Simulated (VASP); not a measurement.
Computed with LDA (Ceperley-Alder, Perdew-Zunger), VASP's LDA PAW potentials (set 64) (plane waves; VASP).

The input files of a VASP run:

### INCAR
```
PREC = Accurate
NELM = 100
IBRION = 2
SYSTEM = HgTe
LWAVE = .FALSE.
LMAXMIX = 6   # l cut-off of mixed one-centre charges
LCHARG = .FALSE.
LREAL = .FALSE.   # projection in real space or not
ALGO = Normal
EDIFF = 1E-6
SIGMA = 0.1   # width (eV)
EDIFFG = -0.01   # ionic stop
ISMEAR = 1
LASPH = .TRUE.
LATTICE_CONSTRAINTS = .FALSE. .FALSE. .TRUE.
ISIF = 3   # ions, shape and volume
NSW = 30   # most ionic steps
ENCUT = 500
```

File POSCAR:
```
HgTe
1
    4.6562998427     0.0000000000     0.0000000000
    0.0000000000     4.6562998427     0.0000000000
    0.0000000000     0.0000000000     6.3285701009
Hg Te
2 2
Direct
  0.0000000000   0.0000000000   0.0000000000
  0.5000000000   0.5000000000   0.5000000000
  0.5000000000   0.0000000000   0.2500000000
  0.0000000000   0.5000000000   0.7500000000
```

File KPOINTS:
```
Regular mesh
0
gamma
  7 7 5
0 0 0
```

POTCAR, in this order: Hg Te (LDA.64 set). Program: vasp_std.

Output of the run:

### OUTCAR
```
 ion  position               nearest neighbor table
   1  0.000  0.000  0.000-   3 2.81   4 2.81   4 2.81   3 2.81
   2  0.500  0.500  0.500-   3 2.81   4 2.81   3 2.81   4 2.81
   3  0.500  0.000  0.250-   1 2.81   2 2.81   2 2.81   1 2.81
   4  0.000  0.500  0.750-   1 2.81   2 2.81   1 2.81   2 2.81
  LATTYP: Found a simple tetragonal cell.
 ALAT       =     4.6562998427
 C/A-ratio  =     1.3591414459
 Subroutine PRICEL returns following result:
  LATTYP: Found a body centered tetragonal cell.
 ALAT       =     4.6562998427
 C/A-ratio  =     1.3591414459
 Subroutine GETGRP returns: Found  8 space group operations
The static configuration has the point symmetry D_2d.
The dynamic configuration has the point symmetry D_2d.
 Subroutine INISYM returns: Found  8 space group operations
 Subroutine IBZKPT returns following result:
 Found     30 irreducible k-points:

 Following reciprocal coordinates:
            Coordinates               Weight
  0.000000  0.000000  0.000000      1.000000
  0.142857  0.000000  0.000000      4.000000
  0.285714  0.000000  0.000000      4.000000
  0.428571  0.000000  0.000000      4.000000
  0.142857  0.142857  0.000000      4.000000
  0.285714  0.142857  0.000000      8.000000
  0.428571  0.142857  0.000000      8.000000
  0.285714  0.285714  0.000000      4.000000
  0.428571  0.285714  0.000000      8.000000
  0.428571  0.428571  0.000000      4.000000
  0.000000  0.000000  0.200000      2.000000
  0.142857  0.000000  0.200000      8.000000
  0.285714  0.000000  0.200000      8.000000
  0.428571  0.000000  0.200000      8.000000
  0.142857  0.142857  0.200000      8.000000
  0.285714  0.142857  0.200000     16.000000
  0.428571  0.142857  0.200000     16.000000
  0.285714  0.285714  0.200000      8.000000
  0.428571  0.285714  0.200000     16.000000
  0.428571  0.428571  0.200000      8.000000
  0.000000  0.000000  0.400000      2.000000
  0.142857  0.000000  0.400000      8.000000
  0.285714  0.000000  0.400000      8.000000
  0.428571  0.000000  0.400000      8.000000
  0.142857  0.142857  0.400000      8.000000
  0.285714  0.142857  0.400000     16.000000
  0.428571  0.142857  0.400000     16.000000
  0.285714  0.285714  0.400000      8.000000
  0.428571  0.285714  0.400000     16.000000
  0.428571  0.428571  0.400000      8.000000
   k-points           NKPTS =     30   k-points in BZ     NKDIM =     30   number of bands    NBANDS=     22
   number of dos      NEDOS =    301   number of ions     NIONS =      4
   total plane-waves  NPLWV =  62208
   dimension x,y,z NGX =    36 NGY =   36 NGZ =   48
   dimension x,y,z NGXF=    72 NGYF=   72 NGZF=   96
   ions per type =               2   2
   PREC   = accura    normal or accurate (medium, high low for compatibility)
   ISTART =      0    job   : 0-new  1-cont  2-samecut
   ICHARG =      2    charge: 1-file 2-atom 10-const
   ISPIN  =      1    spin polarized calculation?
   LNONCOLLINEAR =      F non collinear calculations
   LSORBIT =      F    spin-orbit coupling
   INIWAV =      1    electr: 0-lowe 1-rand  2-diag
   ENCUT  =  500.0 eV  36.75 Ry    6.06 a.u.   8.49  8.49 11.54*2*pi/ulx,y,z
   NELM   =    100;   NELMIN=  2; NELMDL= -5     # of ELM steps
   EDIFF  = 0.1E-05   stopping-criterion for ELM
   LREAL  =      F    real-space projection
   NLSPLINE    = F    spline interpolate recip. space projectors
   LMAXMIX     =    6 max onsite mixed and CHGCAR
   VOSKOWN=      0    Vosko Wilk Nusair interpolation
   EDIFFG = -.1E-01   stopping-criterion for IOM
   NSW    =     30    number of steps for IOM
   NBLOCK =      1;   KBLOCK =     30    inner block; outer block
   IBRION =      2    ionic relax: 0-MD 1-quasi-New 2-CG
...
```

### OSZICAR
```
       N       E                     dE             d eps       ncg     rms          rms(c)
DAV:   1     0.237307542135E+03    0.23731E+03   -0.15632E+04  1320   0.138E+03
DAV:   2     0.329497966408E+01   -0.23401E+03   -0.22692E+03  1446   0.316E+02
DAV:   3    -0.103103197353E+02   -0.13605E+02   -0.13444E+02  1560   0.751E+01
DAV:   4    -0.105070313969E+02   -0.19671E+00   -0.19661E+00  1668   0.840E+00
DAV:   5    -0.105089116691E+02   -0.18803E-02   -0.18802E-02  1590   0.864E-01    0.108E+01
DAV:   6    -0.100842159989E+02    0.42470E+00   -0.11419E+00  1422   0.125E+01    0.824E+00
DAV:   7    -0.100654820448E+02    0.18734E-01   -0.36917E-01  1380   0.365E+00    0.277E+00
DAV:   8    -0.100578825604E+02    0.75995E-02   -0.50018E-02  1410   0.240E+00    0.856E-01
DAV:   9    -0.100577315074E+02    0.15105E-03   -0.42933E-03  1476   0.691E-01    0.273E-01
DAV:  10    -0.100575961219E+02    0.13539E-03   -0.49642E-04  1498   0.222E-01    0.502E-02
DAV:  11    -0.100575992891E+02   -0.31672E-05   -0.23656E-04  1388   0.135E-01    0.522E-02
DAV:  12    -0.100575959787E+02    0.33104E-05   -0.15227E-05  1446   0.353E-02    0.455E-02
DAV:  13    -0.100575924940E+02    0.34847E-05   -0.14659E-05  1428   0.296E-02    0.207E-02
DAV:  14    -0.100575926223E+02   -0.12830E-06   -0.19656E-06   924   0.104E-02
   1 F= -.10057593E+02 E0= -.10057644E+02  d E =-.100576E+02
       N       E                     dE             d eps       ncg     rms          rms(c)
DAV:   1    -0.100806085073E+02   -0.23016E-01   -0.65531E-01  1368   0.709E+00    0.103E+00
DAV:   2    -0.100633816880E+02    0.17227E-01   -0.46214E-02  1464   0.259E+00    0.356E-01
DAV:   3    -0.100611652512E+02    0.22164E-02   -0.59208E-03  1404   0.586E-01    0.332E-01
DAV:   4    -0.100606410670E+02    0.52418E-03   -0.90726E-04  1434   0.257E-01    0.528E-02
DAV:   5    -0.100605543278E+02    0.86739E-04   -0.36398E-04  1446   0.200E-01    0.488E-02
DAV:   6    -0.100605562281E+02   -0.19004E-05   -0.30499E-05  1464   0.560E-02    0.320E-02
DAV:   7    -0.100605551143E+02    0.11139E-05   -0.13553E-05  1428   0.408E-02    0.994E-03
DAV:   8    -0.100605550002E+02    0.11409E-06   -0.23501E-06   756   0.170E-02
   2 F= -.10060555E+02 E0= -.10060621E+02  d E =-.296238E-02
       N       E                     dE             d eps       ncg     rms          rms(c)
DAV:   1    -0.100793504391E+02   -0.18795E-01   -0.58556E-01  1362   0.671E+00    0.978E-01
DAV:   2    -0.100639418073E+02    0.15409E-01   -0.41363E-02  1452   0.246E+00    0.340E-01
DAV:   3    -0.100619640352E+02    0.19778E-02   -0.52934E-03  1404   0.555E-01    0.315E-01
DAV:   4    -0.100614944098E+02    0.46963E-03   -0.81448E-04  1428   0.244E-01    0.503E-02
DAV:   5    -0.100614160202E+02    0.78390E-04   -0.32773E-04  1464   0.190E-01    0.464E-02
DAV:   6    -0.100614177609E+02   -0.17406E-05   -0.27663E-05  1452   0.535E-02    0.303E-02
DAV:   7    -0.100614167224E+02    0.10384E-05   -0.12750E-05  1404   0.398E-02    0.943E-03
DAV:   8    -0.100614166106E+02    0.11188E-06   -0.21981E-06   730   0.165E-02
   3 F= -.10061417E+02 E0= -.10061494E+02  d E =-.382399E-02
```

File OUTCAR:
```
------------------------ aborting loop because EDIFF is reached ----------------------------------------
  FORCE on cell =-STRESS in cart. coord.  units (eV):
  Direction    XX          YY          ZZ          XY          YZ          ZX
  --------------------------------------------------------------------------------------
  Total       -0.6552274     -0.6552274      0.0115305      0.0000000      0.0000000      0.0000000
  in kB       -7.7558437     -7.7558437      0.1364845      0.0000000      0.0000000      0.0000000
  external PRESSURE =      -5.1250676 kB  Pullay stress =       0.0000000 kB
  volume of cell :      135.35
      direct lattice vectors                 reciprocal lattice vectors
     4.656299843  0.000000000  0.000000000     0.214762802  0.000000000  0.000000000
     0.000000000  4.656299843  0.000000000     0.000000000  0.214762802  0.000000000
     0.000000000  0.000000000  6.242976418     0.000000000  0.000000000  0.160180006
 POSITION                                       TOTAL-FORCE (eV/Angst)
 -----------------------------------------------------------------------------------
      0.00000      0.00000      0.00000         0.000000      0.000000      0.000000
      2.32815      2.32815      3.12149         0.000000      0.000000     -0.000000
      2.32815      0.00000      1.56074        -0.000000     -0.000000      0.000000
      0.00000      2.32815      4.68223        -0.000000     -0.000000      0.000000
 -----------------------------------------------------------------------------------
    total drift:                                0.000000      0.000000      0.000000
  FREE ENERGIE OF THE ION-ELECTRON SYSTEM (eV)
  ---------------------------------------------------
  free  energy   TOTEN  =       -10.0614166106 eV

  energy  without entropy=      -10.0616485293  energy(sigma->0) =      -10.06149392

 reached required accuracy - stopping structural energy minimisation
```
(Selected blocks of OUTCAR.)

**CONTCAR**
```
HgTe
   1.00000000000000
     4.6562998427000002    0.0000000000000000    0.0000000000000000
     0.0000000000000000    4.6562998427000002    0.0000000000000000
     0.0000000000000000    0.0000000000000000    6.2429764183738490
  Hg              Te
     2     2
Direct
     0.0000000000000000    0.0000000000000000    0.0000000000000000
     0.5000000000000000    0.5000000000000000    0.5000000000000000
     0.5000000000000000    0.0000000000000000    0.2500000000000000
     0.0000000000000000    0.5000000000000000    0.7500000000000000
```

File OUTCAR:
```
 val. band max:        2.8119932100   @ k =   0.0000   0.0000   0.0000

 cond. band min:       2.9769516659   @ k =   0.0000   0.0000   0.0000


 Fermi energy:         2.8792948865

 k-point     1 :       0.0000    0.0000    0.0000
  band No.  band energies     occupation
      1      -9.1426      2.00000
      2      -8.3534      2.00000
      3      -4.4808      2.00000
      4      -4.4808      2.00000
      5      -4.4714      2.00000
      6      -4.3162      2.00000
      7      -4.1390      2.00000
      8      -4.1390      2.00000
      9      -3.9711      2.00000
     10      -3.9321      2.00000
     11      -3.8939      2.00000
     12      -3.4499      2.00000
     13      -2.4152      2.00000
     14       0.4522      2.00000
     15       0.4522      2.00000
     16       1.9916      2.00000
     17       2.8120      1.90020
     18       2.8120      1.90020
     19       2.9770     -0.04504
     20       4.4409     -0.00000
     21       5.0628      0.00000
     22       7.0483      0.00000

 k-point     2 :       0.1429    0.0000    0.0000
  band No.  band energies     occupation
      1      -9.0762      2.00000
      2      -8.3581      2.00000
      3      -4.4660      2.00000
      4      -4.4632      2.00000
      5      -4.4427      2.00000
      6      -4.2939      2.00000
      7      -4.1599      2.00000
      8      -4.1320      2.00000
      9      -3.9757      2.00000
     10      -3.9327      2.00000
     11      -3.9074      2.00000
     12      -3.4027      2.00000
     13      -2.4675      2.00000
     14       0.1749      2.00000
     15       0.5845      2.00000
     16       1.0460      2.00000
     17       2.6280      2.00219
     18       2.7236      2.05015
     19       3.5160     -0.00000
     20       4.6677     -0.00000
     21       5.6104      0.00000
     22       6.8758      0.00000

 k-point     3 :       0.2857    0.0000    0.0000
  band No.  band energies     occupation
      1      -8.9002      2.00000
...
```

Unless said otherwise, spin-orbit coupling is left out, though it shifts the bands of the heavy elements here. The valence and conduction band edges in the log are read at the points of the k-mesh only. Unstrained HgTe is a semimetal with inverted bands, and bands can cross between the mesh points, so the distance between these edges is no proof of a gap.

The compound is HgTe in the zinc blende structure. This is a bulk cell, without vacuum or substrate, that stands for a film held at an in-plane strain of +2 % and +2 %; only its length along z was free to relax. Symmetry was kept, so distortions that lower it aren't found.
